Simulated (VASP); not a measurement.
A convergence study with VASP on Fe (space group Im-3m): a few settings are varied, all else stays as given below, so the limit is that of these other settings.

```
CELL_PARAMETERS angstrom
     -1.43070     1.43070     1.43070
      1.43070    -1.43070     1.43070
      1.43070     1.43070    -1.43070
ATOMIC_POSITIONS crystal
  Fe 0.00000 0.00000 0.00000
```
Starting moments (μB, in the order of the record's atoms Fe): 2.5.

These are PBE GGA, VASP's PBE PAW potentials (set 64) (plane waves; VASP 6.6.1) values and carry that method's errors. The last row used: 300 eV cut-off, 21×21×21 Γ-centred mesh shifted by (0.5, 0.5, 0.5), Gaussian smearing of 0.10 eV, potentials Fe.

```csv
setting,E (eV/atom),pressure (GPa),moment (μB),irreducible k-points
3×3×3 mesh,-8.4950,-25.38,1.333,4
4×4×4 mesh,-8.1660,-5.49,2.191,6
5×5×5 mesh,-8.3213,-7.37,2.212,10
6×6×6 mesh,-8.2137,-10.41,1.950,14
7×7×7 mesh,-8.2251,-7.45,2.147,20
8×8×8 mesh,-8.2561,-7.14,2.178,26
9×9×9 mesh,-8.2432,-5.46,2.259,35
10×10×10 mesh,-8.2478,-3.98,2.342,44
11×11×11 mesh,-8.2413,-7.01,2.188,56
12×12×12 mesh,…,…,2.191,68
14×14×14 mesh,-8.2446,-5.57,2.252,100
15×15×15 mesh,-8.2402,-6.00,2.243,120
17×17×17 mesh,-8.2432,-6.09,2.227,165
19×19×19 mesh,-8.2433,-5.98,2.234,220
21×21×21 mesh,-8.2446,-6.12,2.229,286
```

Task: What belongs in the gaps?

Result: 
- 12×12×12 mesh, E (eV/atom): -8.2426
- 12×12×12 mesh, pressure (GPa): -6.93

Left out are rungs that failed or repeat a setting and relaxations that didn't move; long series are thinned to 24 rows.

The structure is a typed Fe crystal (space group no. 229). The cell was not relaxed at this level. The spin order is the one that the start imposed; others were not tried in this run.
